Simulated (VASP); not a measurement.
Output of a VASP run:

**OSZICAR**
```
       N       E                     dE             d eps       ncg     rms          rms(c)
DAV:   1     0.140683821467E+03    0.14068E+03   -0.10058E+04   408   0.105E+03
DAV:   2     0.146974900061E+01   -0.13921E+03   -0.13721E+03   525   0.253E+02
DAV:   3    -0.575739537759E+01   -0.72271E+01   -0.72250E+01   449   0.604E+01
DAV:   4    -0.587270370110E+01   -0.11531E+00   -0.11529E+00   667   0.714E+00
DAV:   5    -0.587306576875E+01   -0.36207E-03   -0.36206E-03   493   0.382E-01    0.589E+00
DAV:   6    -0.553605390042E+01    0.33701E+00   -0.75152E-01   435   0.861E+00    0.502E+00
DAV:   7    -0.550836468141E+01    0.27689E-01   -0.22456E-01   469   0.303E+00    0.218E+00
DAV:   8    -0.550827708939E+01    0.87592E-04   -0.26916E-02   461   0.194E+00    0.390E-01
DAV:   9    -0.550818660324E+01    0.90486E-04   -0.30706E-03   489   0.618E-01    0.112E-01
DAV:  10    -0.550820534948E+01   -0.18746E-04   -0.34739E-04   463   0.198E-01    0.378E-02
DAV:  11    -0.550822110453E+01   -0.15755E-04   -0.36801E-05   499   0.519E-02    0.171E-02
DAV:  12    -0.550822119186E+01   -0.87325E-07   -0.18446E-06   465   0.111E-02
   1 F= -.55082212E+01 E0= -.55133423E+01  d E =0.204846E-01
```

File OUTCAR:
```
------------------------ aborting loop because EDIFF is reached ----------------------------------------
  FORCE on cell =-STRESS in cart. coord.  units (eV):
  Direction    XX          YY          ZZ          XY          YZ          ZX
  --------------------------------------------------------------------------------------
  Total       -0.1615448     -0.1615448      0.0108217      0.0000000     -0.0000000     -0.0000000
  in kB       -2.2835812     -2.2835816      0.1529750      0.0000000     -0.0000000     -0.0000000
  external PRESSURE =      -1.4713959 kB  Pullay stress =       0.0000000 kB
  volume of cell :      113.34
      direct lattice vectors                 reciprocal lattice vectors
     2.162400000 -3.745387000  0.000000000     0.231224565 -0.133497553  0.000000000
     2.162400000  3.745387000  0.000000000     0.231224565  0.133497553  0.000000000
     0.000000000  0.000000000  6.997200000     0.000000000  0.000000000  0.142914309
  FREE ENERGIE OF THE ION-ELECTRON SYSTEM (eV)
  ---------------------------------------------------
  free  energy   TOTEN  =        -5.5082211919 eV

  energy  without entropy=       -5.5287058099  energy(sigma->0) =       -5.51334235
```
(Selected blocks of OUTCAR.)

POSCAR:
```
CdI2
1
    2.1624000000    -3.7453870000     0.0000000000
    2.1624000000     3.7453870000     0.0000000000
    0.0000000000     0.0000000000     6.9972000000
Cd I
1 2
Direct
  0.0000000000   0.0000000000   0.0000000000
  0.3333330000   0.6666670000   0.2490000000
  0.6666670000   0.3333330000   0.7510000000
```

Q: Reconstruct the remaining input files.

A: Several could match; the one computed here: the input of the run itself, PBE GGA, plane waves, VASP's PBE PAW potentials (set 64).

### INCAR
```
LASPH = .TRUE.
NELM = 100   # most electronic steps
LREAL = .FALSE.   # projection in real space or not
ENCUT = 400   # plane-wave cut-off (eV)
GGA = PE   # PBE
EDIFF = 1E-6
LCHARG = .FALSE.
ISMEAR = 2
LWAVE = .FALSE.
PREC = Accurate
SIGMA = 0.3   # width (eV)
ALGO = Normal
ISIF = 2
LMAXMIX = 4
SYSTEM = CdI2
```

### KPOINTS
```
Automatic mesh
0
Gamma
 5 5 3
```

POTCAR, in this order: Cd I (PBE.64 set). Program: vasp_std.

The compound is CdI2 in the 1T layered structure. The cell was not relaxed at this level. The run is one of a series of settings (ISMEAR = 2, SIGMA = 0.3 against the base run), some of them coarse on purpose.
